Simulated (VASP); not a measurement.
All values below come from LDA (Ceperley-Alder, Perdew-Zunger), VASP's LDA PAW potentials (set 64) (plane waves; VASP 6.6.1).

Input for VASP

File KPOINTS:
```
Automatic
0
Gamma
 6 6 4
```

INCAR:
```
SYSTEM = ZnSe
ISMEAR = 0
LMAXMIX = 4
SIGMA = 0.05   ! width (eV)
LASPH = .True.
PREC = Accurate
ALGO = Normal
NELM = 100   ! most electronic steps
LWAVE = .True.
ENCUT = 400   ! plane-wave cut-off (eV)
ISIF = 2
LREAL = .False.
LCHARG = .False.
LORBIT = 11   ! lm-projected
EDIFF = 1E-6   ! SCF stop (eV)
```

File KPOINTS_OPT:
```
k-points along high-symmetry lines
15
Line-mode
Reciprocal
  0.000000   0.000000   0.000000 ! GAMMA
  0.500000   0.500000   0.000000 ! S

  0.000000   0.000000   0.000000 ! GAMMA
  0.000000   0.000000   0.500000 ! Z

  0.000000   0.000000   0.000000 ! GAMMA
  0.500000   0.000000   0.000000 ! X

  0.000000   0.000000   0.000000 ! GAMMA
  0.000000   0.500000   0.000000 ! Y

  0.000000   0.000000   0.000000 ! GAMMA
  0.500000   0.000000   0.500000 ! U

  0.000000   0.000000   0.000000 ! GAMMA
  0.000000   0.500000   0.500000 ! T

  0.500000   0.500000   0.000000 ! S
  0.500000   0.500000   0.500000 ! R

  0.000000   0.000000   0.500000 ! Z
  0.500000   0.500000   0.500000 ! R
```

File POSCAR:
```
ZnSe
1
    3.9430979562     0.0000000000     0.0000000000
    0.0000000000     3.9430979562     0.0000000000
    0.0000000000     0.0000000000     5.5737108010
Zn Se
2 2
Direct
  0.0000000000   0.0000000000   0.0000000000
  0.5000000000   0.5000000000   0.5000000000
  0.5000000000   0.0000000000   0.2500000000
  0.0000000000   0.5000000000   0.7500000000
```

POTCAR, in this order: Zn Se (LDA.64 set). Program: vasp_std.

The run wrote:

**OSZICAR**
```
       N       E                     dE             d eps       ncg     rms          rms(c)
DAV:   1     0.206994875763E+03    0.20699E+03   -0.15096E+04  1320   0.162E+03
DAV:   2     0.219995154737E+01   -0.20479E+03   -0.19998E+03  1440   0.332E+02
DAV:   3    -0.150639776639E+02   -0.17264E+02   -0.17211E+02  1560   0.103E+02
DAV:   4    -0.153601357143E+02   -0.29616E+00   -0.29597E+00  1446   0.139E+01
DAV:   5    -0.153627122884E+02   -0.25766E-02   -0.25765E-02  1560   0.122E+00    0.777E+00
DAV:   6    -0.147721376355E+02    0.59057E+00   -0.15628E+00  1738   0.368E+01    0.577E+00
DAV:   7    -0.147496655655E+02    0.22472E-01   -0.10306E+00  1362   0.646E+00    0.209E+00
DAV:   8    -0.147403684024E+02    0.92972E-02   -0.28732E-02  1702   0.232E+00    0.652E-01
DAV:   9    -0.147388417004E+02    0.15267E-02   -0.79216E-03  1794   0.150E+00    0.110E-01
DAV:  10    -0.147388410413E+02    0.65910E-06   -0.36835E-04  1642   0.307E-01    0.658E-02
DAV:  11    -0.147388569408E+02   -0.15899E-04   -0.89603E-05  1928   0.109E-01    0.899E-03
DAV:  12    -0.147388554089E+02    0.15318E-05   -0.20750E-05  1768   0.943E-02    0.341E-03
DAV:  13    -0.147388555588E+02   -0.14991E-06   -0.16399E-06   864   0.215E-02
   1 F= -.14738856E+02 E0= -.14738856E+02  d E =-.129684E-10
       N       E                     dE             ncg
       N       E                     dE             ncg
       N       E                     dE             ncg
       N       E                     dE             ncg
```

File OUTCAR:
```
------------------------ aborting loop because EDIFF is reached ----------------------------------------
  FORCE on cell =-STRESS in cart. coord.  units (eV):
  Direction    XX          YY          ZZ          XY          YZ          ZX
  --------------------------------------------------------------------------------------
  Total       -0.1020806     -0.1020806     -0.1260570      0.0000000      0.0000000      0.0000000
  in kB       -1.8872703     -1.8872703     -2.3305467      0.0000000      0.0000000      0.0000000
  external PRESSURE =      -2.0350291 kB  Pullay stress =       0.0000000 kB
  volume of cell :       86.66
      direct lattice vectors                 reciprocal lattice vectors
     3.943097956  0.000000000  0.000000000     0.253607699  0.000000000  0.000000000
     0.000000000  3.943097956  0.000000000     0.000000000  0.253607699  0.000000000
     0.000000000  0.000000000  5.573710801     0.000000000  0.000000000  0.179413686
  FREE ENERGIE OF THE ION-ELECTRON SYSTEM (eV)
  ---------------------------------------------------
  free  energy   TOTEN  =       -14.7388555588 eV

  energy  without entropy=      -14.7388555588  energy(sigma->0) =      -14.73885556

 total charge

# of ion       s       p       d       tot
------------------------------------------
    1        0.557   0.494   9.788  10.839
    2        0.557   0.494   9.788  10.839
    3        1.440   2.441   0.035   3.915
    4        1.440   2.441   0.035   3.915
--------------------------------------------------
tot          3.994   5.870  19.645  29.509
```
(Selected blocks of OUTCAR.)

**OUTCAR**
```
 val. band max:        1.9543901765   @ k =   0.0000   0.0000   0.0000

 cond. band min:       3.2233817675   @ k =   0.0000   0.0000   0.0000


 Fermi energy:         2.1634865383

 k-point     1 :       0.0000    0.0000    0.0000
  band No.  band energies     occupation
      1     -11.6642      2.00000
      2     -10.4812      2.00000
      3      -4.9120      2.00000
      4      -4.9120      2.00000
      5      -4.9117      2.00000
      6      -4.9056      2.00000
      7      -4.6334      2.00000
      8      -4.6334      2.00000
      9      -4.5072      2.00000
     10      -4.5070      2.00000
     11      -4.4531      2.00000
     12      -4.3078      2.00000
     13      -3.0921      2.00000
     14      -0.4351      2.00000
     15      -0.4351      2.00000
     16       1.9531      2.00000
     17       1.9531      2.00000
     18       1.9544      2.00000
     19       3.2234      0.00000
     20       4.6462      0.00000
     21       5.2651      0.00000
     22       7.6365      0.00000

 k-point     2 :       0.1667    0.0000    0.0000
  band No.  band energies     occupation
      1     -11.5330      2.00000
      2     -10.4843      2.00000
      3      -4.9110      2.00000
      4      -4.8945      2.00000
      5      -4.8851      2.00000
      6      -4.8585      2.00000
      7      -4.6560      2.00000
      8      -4.6228      2.00000
      9      -4.5143      2.00000
     10      -4.5047      2.00000
     11      -4.4686      2.00000
     12      -4.2401      2.00000
     13      -3.0766      2.00000
     14      -1.0835      2.00000
     15      -0.2383      2.00000
     16       0.4786      2.00000
     17       1.4860      2.00000
     18       1.8600      2.00000
     19       4.4444      0.00000
     20       5.0759      0.00000
     21       6.3898      0.00000
     22       7.4001      0.00000

 k-point     3 :       0.3333    0.0000    0.0000
  band No.  band energies     occupation
      1     -11.1937      2.00000
...
```

The compound is ZnSe in the zinc blende structure. This cell is periodic bulk without vacuum, standing for the inside of a (001) film held at an in-plane strain of +0 % and +0 %. It holds two primitive cells, so its bands are folded: the levels listed at Γ include those of one X point of the zinc blende zone.
